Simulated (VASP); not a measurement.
Level of theory: PBEsol GGA, VASP's PBE PAW potentials (set 64) (plane waves; VASP 6.6.1). For the alloy's cell: Settings: 400 eV cut-off, 4×4×7 Γ-centred mesh, tetrahedra with Blöchl corrections, potentials Ga_d Sb Al.

| end member | E (eV/atom) | V (Å³/atom) | gap (eV) |
|---|---|---|---|
| AlSb (zinc blende) | -4.4335 | 29.34 | 1.13 |
| GaSb (zinc blende) | -4.0769 | 28.50 | 0.02 |

An ordered cell with a fraction 0.75 of the second end member relaxes to

```
AlGa3Sb4
1.0
   -0.00037     6.12578     6.11853
    6.12578    -0.00037     6.11853
    3.06270     3.06270     0.00000
Ga Sb Al
3 4 1
Direct
  0.99994   0.99994   0.00011
  0.99988   0.50018   0.99994
  0.50018   0.99988   0.99994
  0.12497   0.12497   0.25006
  0.12372   0.62538   0.25090
  0.62538   0.12372   0.25090
  0.62576   0.62576   0.24848
  0.50016   0.50016   0.99967
```

Unless said otherwise, spin-orbit coupling is left out, though it shifts the bands of the heavy elements here.

Problem. Estimate the deviation from a linear volume and the gap.

Solution. Its energy is -4.1604 eV/atom, 6 meV/atom above the linear mean. The end members were run on denser k-meshes (8×8×8 for AlSb, 12×12×12 for GaSb, in two-atom cells), so a difference this small can't be taken as the mixing energy without a check on matched meshes. The volume of 28.70 Å³/atom lies -0.0 % from the linear mean. The gap is 0.18 eV against a linear mean of 0.30 eV, a bowing parameter of 0.7 eV for this ordering. This is for the smallest gap, which is indirect in AlSb (its direct gap is 1.45 eV) but direct in GaSb and the ordered cell, so it isn't the bowing of the direct gap at Γ.
